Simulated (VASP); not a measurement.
# TeWS in VASP: notebook, part 2 of 2

VASP 6.6.1. Earlier steps stand in the parts before.

## Step 4: Single point, PBE+D3(BJ)

File INCAR:

```
PREC = Accurate ; ENCUT = 520
EDIFF = 1E-6 ; ISMEAR = 0
SIGMA = 0.1 ; LREAL = F
LASPH = T ; NELM = 60
ALGO = Normal ; ISIF = 2
LWAVE = F ; LCHARG = F
LDIPOL = T ; IDIPOL = 3
DIPOL = 0.5 0.5 0.500 ; GGA = PE
IVDW = 12 ; NBANDS = 20
```

File KPOINTS:

```
regular mesh
0
Gamma
  6 6 1
```

File POSCAR:

```
TeWS
1.0
    3.3300373367      0.0000000000      0.0000000000
   -1.6650186684      2.8838969291      0.0000000000
    0.0000000000      0.0000000000     32.0000000000
W S Te
1 1 1
Direct
    0.0000000000      0.0000000000      0.5044924106
    0.3333333333      0.6666666667      0.5509731279
    0.3333333333      0.6666666667      0.4445344615
```

Potentials or basis: VASP PAW PBE potentials, release 64 (W_sv, S, Te).

The run is started by

```
$ cat potpaw_PBE.64/W_sv/POTCAR potpaw_PBE.64/S/POTCAR potpaw_PBE.64/Te/POTCAR > POTCAR
$ mpirun -np 1 vasp_std > vasp.out
```

OUTCAR:

```text
PREC = Accurate
   ENCUT = 520
   EDIFF = 1E-6
   ISMEAR = 0
   LREAL = F
   LASPH = T
   NELM = 60
   ISIF = 2
   GGA = PE
   IVDW = 12
 IVDW          = 12

 ion  position               nearest neighbor table
   1  0.000  0.000  0.504-   2 2.43   2 2.43   2 2.43   3 2.72   3 2.72   3 2.72
   2  0.333  0.667  0.551-   1 2.43   1 2.43   1 2.43
   3  0.333  0.667  0.445-   1 2.72   1 2.72   1 2.72

  LATTYP: Found a hexagonal cell.
 ALAT       =     3.3300373367
 C/A-ratio  =     9.6095018657

  Lattice vectors:

 A1 = (   3.3300373367,   0.0000000000,   0.0000000000)
 A2 = (  -1.6650186684,   2.8838969291,   0.0000000000)
 A3 = (   0.0000000000,   0.0000000000,  32.0000000000)

Analysis of symmetry for initial positions (statically):
=====================================================================
 Subroutine PRICEL returns:
 Original cell was already a primitive cell.

 Routine SETGRP: Setting up the symmetry group for a
 hexagonal supercell.

 Subroutine GETGRP returns: Found  6 space group operations
 (whereof  6 operations were pure point group operations)
 out of a pool of 24 trial point group operations.

The static configuration has the point symmetry C_3v.

Analysis of symmetry for dynamics (positions and initial velocities):
=====================================================================
 Subroutine PRICEL returns:
 Original cell was already a primitive cell.

 Routine SETGRP: Setting up the symmetry group for a
 hexagonal supercell.

 Subroutine GETGRP returns: Found  6 space group operations
 (whereof  6 operations were pure point group operations)
 out of a pool of 24 trial point group operations.

The dynamic configuration has the point symmetry C_3v.

 Subroutine INISYM returns: Found  6 space group operations
 (whereof  6 operations are pure point group operations),
 and found     1 'primitive' translations

----------------------------------------------------------------------------------------

[... 100 lines left out ...]
   LORBIT       =      0    0 simple, 1 ext, 2 COOP (PROOUT), +10 PAW based schemes
   GGA     = PE    functional components
   LHFCALC =     F    Hartree Fock is set to
   AEXX    =    0.0000 exact exchange contribution
   IVDW    =    12    specifies the selected vdW correction
   LEPSILON=     F    determine dielectric tensor
   LRPA    =     F    only Hartree local field effects (RPA)
 non-spin polarized calculation
 Gauss-broadening in eV      SIGMA  =   0.10
  energy-cutoff  :      520.00
  volume of cell :      307.31
 maximum number of plane-waves:      8328
 NGX is ok and might be reduce to    28
   NGX = 13   NGY = 13   NGZ =119

 number of electron      25.9999998 magnetization

 dipolmoment           0.000000      0.000000      0.073931 electrons x Angstroem

 Free energy of the ion-electron system (eV)
  ---------------------------------------------------
  ext. energy  EPLUGINS =         0.00000000
  ---------------------------------------------------
  free energy    TOTEN  =       -21.31613614 eV

  energy without entropy =      -21.31613614  energy(sigma->0) =      -21.31613614

 E-fermi :  -1.7887     XC(G=0):  -2.5816

 val. band max:       -2.4142545721   @ k =   0.0000   0.0000   0.0000
 cond. band min:      -1.0368635363   @ k =   0.1667   0.1667   0.0000
 fundamental gap:      1.3773910358
 Fermi energy:        -1.7886501575

 k-point     1 :       0.0000    0.0000    0.0000
  band No.  band energies     occupation
      1     -76.4496      2.00000
      2     -40.7037      2.00000
      3     -40.5691      2.00000
      4     -40.5691      2.00000
      5     -16.5703      2.00000
      6     -15.2259      2.00000
[... 150 lines left out ...]
     19       3.6737      0.00000
     20       6.1590      0.00000

------------------------ aborting loop because EDIFF is reached ----------------------------------------

 vacuum level on the upper side and lower side of the slab       (xc-potential included)         0.679        -0.691

 Edisp (eV)   -1.05234

 E8    (eV) :    -0.5027

  FORCE on cell =-STRESS in cart. coord.  units (eV):
  Direction    XX          YY          ZZ          XY          YZ          ZX
  --------------------------------------------------------------------------------------
  -------------------------------------------------------------------------------------
  Total      -0.00455    -0.00455     0.01880     0.00000    -0.00000     0.00000
  in kB      -0.02370    -0.02370     0.09801     0.00000    -0.00000     0.00000
  external pressure =        0.02 kB  Pullay stress =        0.00 kB

 VOLUME and BASIS-vectors are now :
 -----------------------------------------------------------------------------
  energy-cutoff  :      520.00
  volume of cell :      307.31
      direct lattice vectors                 reciprocal lattice vectors
     3.330037337  0.000000000  0.000000000     0.300296933  0.173376515  0.000000000
    -1.665018668  2.883896929  0.000000000     0.000000000  0.346753031  0.000000000
     0.000000000  0.000000000 32.000000000     0.000000000  0.000000000  0.031250000

 POSITION                                       TOTAL-FORCE (eV/Angst)
 -----------------------------------------------------------------------------------
      0.00000      0.00000     16.14376        -0.000000      0.000000      0.010018
     -0.00000      1.92260     17.63114        -0.000000      0.000000      0.005631
     -0.00000      1.92260     14.22510         0.000000     -0.000000     -0.015649
 -----------------------------------------------------------------------------------
    total drift:                                0.000000     -0.000000     -0.000004

  FREE ENERGIE OF THE ION-ELECTRON SYSTEM (eV)
  ---------------------------------------------------
  free  energy   TOTEN  =       -22.3684744612 eV

  energy  without entropy=      -22.3684744612  energy(sigma->0) =      -22.36847446

 vacuum level on the upper side and lower side of the slab         3.312         1.919
```

OSZICAR:

```text
N       E                     dE             d eps       ncg     rms          rms(c)
DAV:   1     0.171185898446E+03    0.17119E+03   -0.12464E+04   336   0.965E+02
DAV:   2    -0.499342985818E+01   -0.17618E+03   -0.17138E+03   396   0.202E+02
DAV:   3    -0.220599853809E+02   -0.17067E+02   -0.16956E+02   384   0.634E+01
[... 16 lines left out ...]
DAV:  20    -0.213161242860E+02   -0.89010E-05   -0.12953E-07   260   0.205E-03    0.406E-03
DAV:  21    -0.213161321509E+02   -0.78648E-05   -0.24413E-07   280   0.279E-03    0.160E-03
DAV:  22    -0.213161344206E+02   -0.22697E-05   -0.42348E-08   260   0.868E-04    0.108E-03
DAV:  23    -0.213161355505E+02   -0.11299E-05   -0.15869E-08   228   0.536E-04    0.574E-04
DAV:  24    -0.213161361356E+02   -0.58516E-06   -0.87185E-09   204   0.426E-04
   1 F= -.22368474E+02 E0= -.22368474E+02  d E =-.157640E-19
```

Wall time 67 s (1 thread of Intel Xeon Platinum 8488C (Sapphire Rapids), shared host); peak memory 0.45 GiB.

Results:

| Quantity | Value |
| --- | --- |
| Free energy | -22.3685 eV |
| Largest force | 0.016 eV/Å |
| Band gap on the k mesh | 1.38 eV, indirect (least direct gap 1.67 eV) |
| Dispersion energy per atom | -0.351 eV |

Forces on the atoms (eV/Å):
```
W    0.000  0.000  0.010
S    0.000  0.000  0.006
Te   0.000  0.000 -0.016
```

Caveat: spin-orbit coupling is left out, which moves the levels of the heavy elements.

## Step 5: Overview

| cell | k mesh | smearing | gap on the mesh (eV) | largest force (eV/Å) |
| --- | --- | --- | --- | --- |
| P3m1, 102.41 Å³/atom | 9 × 9 × 1 | gaussian 0.02 eV | 1.43 | 0.01 |
| P3m1, 102.44 Å³/atom | 9 × 9 × 1 | gaussian 0.02 eV | 1.42 | 0.01 |
| P3m1, 102.44 Å³/atom | 6 × 6 × 1 | gaussian 0.1 eV | 1.38 | 0.02 |

Alike in all rows: task single point; level PBE+D3(BJ); potentials or basis VASP PAW PBE potentials, release 64 (W_sv, S, Te); no spin polarisation; cutoff (eV) 520.

On the cell as given the gap runs from 1.38 eV (PBE+D3(BJ)) to 1.43 eV (PBE+D3(BJ)); the meshes differ, which moves gaps too.

Caveats: spin-orbit coupling is left out, which moves the levels of the heavy elements.

Total energies depend on the potentials used, so only differences within one code and one set of settings carry meaning.
